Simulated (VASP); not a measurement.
# SrSe4S in VASP: a series of runs

Runs on SrSe4S. Level: PBE. Tasks: single point, relaxation of cell and atoms.

Everything below comes from runs of VASP 6.6.1. Logs are shortened: lines on timing, memory, paths and dates and some standing lists are left out, and cuts for length are marked.

**1. The cell of the first run**

The structure is cubic, space group F-43m (No. 216). The conventional cell has a = 9.517 Å, b = 9.517 Å, c = 9.517 Å, α = 90.00°, β = 90.00°, γ = 90.00°. Within 5.1 Å of Sr (site symmetry -43m) lie 12 Se at 3.92 Å and 6 S at 4.76 Å. S (site symmetry -43m) has 4 Se at 2.26 Å within 3.0 Å. Se (site symmetry 3m) has 1 S at 2.26 Å and 3 Se at 3.04 Å within 3.1 Å.

**2. Single point, PBE**

Input file INCAR:

```
SYSTEM = SrSe4S
PREC = Accurate
ENCUT = 520
EDIFF = 1E-6
ISMEAR = 0
SIGMA = 0.1
LREAL = .FALSE.
LASPH = .TRUE.
NELM = 60
ALGO = Normal
ISIF = 2
LWAVE = .FALSE.
LCHARG = .TRUE.
GGA = PE
LELF = .TRUE.
LVHAR = .TRUE.
NBANDS = 29
```

Input file KPOINTS:

```
regular mesh
0
G
  8 8 8
  0 0 0
```

Input file POSCAR:

```
SrSe4S
1.0
    0.0000000000      4.7583012261      4.7583012261
    4.7583012261      0.0000000000      4.7583012261
    4.7583012261      4.7583012261      0.0000000000
Sr S Se
1 1 4
Direct
    0.5000000000      0.5000000000      0.5000000000
    0.0000000000      0.0000000000      0.0000000000
    0.8627665037      0.8627665037      0.8627665037
    0.4117004890      0.8627665037      0.8627665037
    0.8627665037      0.4117004890      0.8627665037
    0.8627665037      0.8627665037      0.4117004890
```

Potentials or basis: VASP PAW PBE potentials, release 64 (Sr_sv, S, Se).

On the command line:

```
> cat potpaw_PBE.64/Sr_sv/POTCAR potpaw_PBE.64/S/POTCAR potpaw_PBE.64/Se/POTCAR > POTCAR
> mpirun -np 1 vasp_std > vasp.out
```

OUTCAR:

```text
SYSTEM = SrSe4S
   PREC = Accurate
   ENCUT = 520
   EDIFF = 1E-6
   ISMEAR = 0
   LREAL = .FALSE.
   LASPH = .TRUE.
   NELM = 60
   ISIF = 2
   GGA = PE

 ion  position               nearest neighbor table
   1  0.500  0.500  0.500-   4 3.92   5 3.92   4 3.92   6 3.92   5 3.92   6 3.92   3 3.92   3 3.92
                             3 3.92   5 3.92   4 3.92   6 3.92
   2  0.000  0.000  0.000-   3 2.26   4 2.26   5 2.26   6 2.26
   3  0.863  0.863  0.863-   2 2.26   1 3.92   1 3.92   1 3.92
   4  0.412  0.863  0.863-   2 2.26   1 3.92   1 3.92   1 3.92
   5  0.863  0.412  0.863-   2 2.26   1 3.92   1 3.92   1 3.92
   6  0.863  0.863  0.412-   2 2.26   1 3.92   1 3.92   1 3.92

  LATTYP: Found a face centered cubic cell.
 ALAT       =     9.5166024522

  Lattice vectors:

 A1 = (   0.0000000000,   4.7583012261,   4.7583012261)
 A2 = (   4.7583012261,   0.0000000000,   4.7583012261)
 A3 = (   4.7583012261,   4.7583012261,   0.0000000000)

Analysis of symmetry for initial positions (statically):
=====================================================================
 Subroutine PRICEL returns:
 Original cell was already a primitive cell.

 Routine SETGRP: Setting up the symmetry group for a
 face centered cubic supercell.

 Subroutine GETGRP returns: Found 24 space group operations
 (whereof 24 operations were pure point group operations)
 out of a pool of 48 trial point group operations.

The static configuration has the point symmetry T_d .

Analysis of symmetry for dynamics (positions and initial velocities):
=====================================================================
 Subroutine PRICEL returns:
 Original cell was already a primitive cell.

 Routine SETGRP: Setting up the symmetry group for a
 face centered cubic supercell.

 Subroutine GETGRP returns: Found 24 space group operations
 (whereof 24 operations were pure point group operations)
 out of a pool of 48 trial point group operations.

The dynamic configuration has the point symmetry T_d .

 Subroutine INISYM returns: Found 24 space group operations
 (whereof 24 operations are pure point group operations),
 and found     1 'primitive' translations

----------------------------------------------------------------------------------------

                                     Primitive cell
[... 93 lines left out ...]
   ISPIN  =      1    spin polarized calculation?
   LNONCOLLINEAR =      F non collinear calculations
   LSORBIT =      F    spin-orbit coupling
   LASPH  =      T    aspherical Exc in radial PAW
   ENCUT  =  520.0 eV  38.22 Ry    6.18 a.u.  12.51 12.51 12.51*2*pi/ulx,y,z
   NELM   =     60;   NELMIN=  2; NELMDL= -5     # of ELM steps
   EDIFF  = 0.1E-05   stopping-criterion for ELM
   LREAL  =      F    real-space projection
   EDIFFG = 0.1E-04   stopping-criterion for IOM
   NSW    =      0    number of steps for IOM
   IBRION =     -1    ionic relax: 0-MD 1-quasi-New 2-CG
   NFREE  =      0    steps in history (QN), initial steepest desc. (CG)
   ISIF   =      2    stress and relaxation
   ISYM   =      2    0-nonsym 1-usesym 2-fastsym
   POTIM  = 0.5000    time-step for ionic-motion
   TEBEG  =    0.0;   TEEND  =   0.0 temperature during run
   PSTRESS=    0.0 pullay stress
   NELECT =      40.0000    total number of electrons
   NUPDOWN=      -1.0000    fix difference up-down
   EMIN   =  10.00;   EMAX   =-10.00  energy-range for DOS
   EFERMI =   0.00;   METHOD = LEGACY
   ISMEAR =     0;   SIGMA  =   0.10  broadening in eV -4-tet -1-fermi 0-gaus
   EFERMI_NEDOS =   21; number of points for ismear=-14 and -15
   IALGO  =     38    algorithm
   IMIX   =      4    mixing-type and parameters
     AMIX     =   0.40;   BMIX     =  1.00
     AMIX_MAG =   1.60;   BMIX_MAG =  1.00
  volume/ion in A,a.u.               =      35.91       242.34
  Fermi-wavevector in a.u.,A,eV,Ry     =   0.933898  1.764812 11.866538  0.872166
  Thomas-Fermi vector in A             =   2.060647
   LORBIT       =      0    0 simple, 1 ext, 2 COOP (PROOUT), +10 PAW based schemes
   GGA     = PE    functional components
   LHFCALC =     F    Hartree Fock is set to
   AEXX    =    0.0000 exact exchange contribution
   IVDW    =     0    specifies the selected vdW correction
   LEPSILON=     F    determine dielectric tensor
   LRPA    =     F    only Hartree local field effects (RPA)
 non-spin polarized calculation
 Gauss-broadening in eV      SIGMA  =   0.10
  energy-cutoff  :      520.00
  volume of cell :      215.47
 maximum number of plane-waves:      5835
   NGX = 25   NGY = 25   NGZ = 25

 number of electron      39.9999998 magnetization

 Free energy of the ion-electron system (eV)
  ---------------------------------------------------
  ext. energy  EPLUGINS =         0.00000000
  ---------------------------------------------------
  free energy    TOTEN  =       -20.36332218 eV

  energy without entropy =      -20.33883390  energy(sigma->0) =      -20.35107804

 E-fermi :   1.6839     XC(G=0):  -7.4586

 val. band max:        1.6744624074   @ k =   0.1250   0.0000   0.0000
 cond. band min:       1.6841970700   @ k =   0.1250   0.1250   0.0000
 fundamental gap:      0.0097346626
 Fermi energy:         1.6839348978

 k-point     1 :       0.0000    0.0000    0.0000
  band No.  band energies     occupation
      1     -35.6501      2.00000
      2     -17.5319      2.00000
      3     -17.5319      2.00000
      4     -17.5319      2.00000
      5     -14.8615      2.00000
      6     -10.8913      2.00000
[... 757 lines left out ...]
     28       5.0873      0.00000
     29       5.2762      0.00000

 [... further k-points ...]
[... 5 lines left out ...]
  --------------------------------------------------------------------------------------
  -------------------------------------------------------------------------------------
  Total        0.1121912      0.1121912      0.1121912      0.0000000      0.0000000     -0.0000000
  in kB        0.8342257      0.8342257      0.8342257      0.0000000      0.0000000     -0.0000000
  external PRESSURE =       0.8342257 kB  Pullay stress =       0.0000000 kB

 VOLUME and BASIS-vectors are now :
 -----------------------------------------------------------------------------
  energy-cutoff  :      520.00
  volume of cell :      215.47
      direct lattice vectors                 reciprocal lattice vectors
     0.000000000  4.758301226  4.758301226    -0.105079518  0.105079518  0.105079518
     4.758301226  0.000000000  4.758301226     0.105079518 -0.105079518  0.105079518
     4.758301226  4.758301226  0.000000000     0.105079518  0.105079518 -0.105079518

 POSITION                                       TOTAL-FORCE (eV/Angst)
 -----------------------------------------------------------------------------------
      4.75830      4.75830      4.75830         0.000000     -0.000000      0.000000
      0.00000      0.00000      0.00000        -0.000000     -0.000000      0.000000
      8.21061      8.21061      8.21061         0.003773      0.003773      0.003773
      8.21061      6.06430      6.06430         0.003773     -0.003773     -0.003773
      6.06430      8.21061      6.06430        -0.003773      0.003773     -0.003773
      6.06430      6.06430      8.21061        -0.003773     -0.003773      0.003773
 -----------------------------------------------------------------------------------
    total drift:                               -0.000000     -0.000000     -0.000000

  FREE ENERGIE OF THE ION-ELECTRON SYSTEM (eV)
  ---------------------------------------------------
  free  energy   TOTEN  =       -20.3633221834 eV

  energy  without entropy=      -20.3388339030  energy(sigma->0) =      -20.35107804
```

Wall time 2.5 min (1 thread of Intel Xeon 6975P-C (Granite Rapids), shared host); peak memory 0.45 GiB.

Results:

```yaml
Free_energy: -20.3633 eV
Pressure: 0.1 GPa
Largest_force: 0.007 eV/Å
Band_gap_on_the_k_mesh: zero (bands 20 and 21 overlap by 0.36 eV)
```

Forces on the atoms (eV/Å):
```
Sr   0.000  0.000  0.000
S    0.000  0.000  0.000
Se   0.004  0.004  0.004
Se   0.004 -0.004 -0.004
Se  -0.004  0.004 -0.004
Se  -0.004 -0.004  0.004
```

Levels at points of the mesh, in eV from the Fermi level:
| k point | band 18 | band 19 | band 20 | band 21 | band 22 | band 23 |
| --- | --- | --- | --- | --- | --- | --- |
| (0.00, 0.00, 0.00) | -1.48 | 0.20 | 0.20 | 0.20 | 1.16 | 1.89 |
| (0.50, 0.00, 0.00) | -0.65 | -0.65 | -0.47 | 0.21 | 1.78 | 2.48 |
| (0.50, 0.50, 0.00) | -1.49 | -0.27 | -0.27 | 0.78 | 1.31 | 2.96 |

Caveat: semilocal functionals underestimate gaps, and a narrow one can read as zero.

(Part 1 of 2 ends here.)

The gap in the log of VASP goes by the Fermi energy; the results here count the filled bands.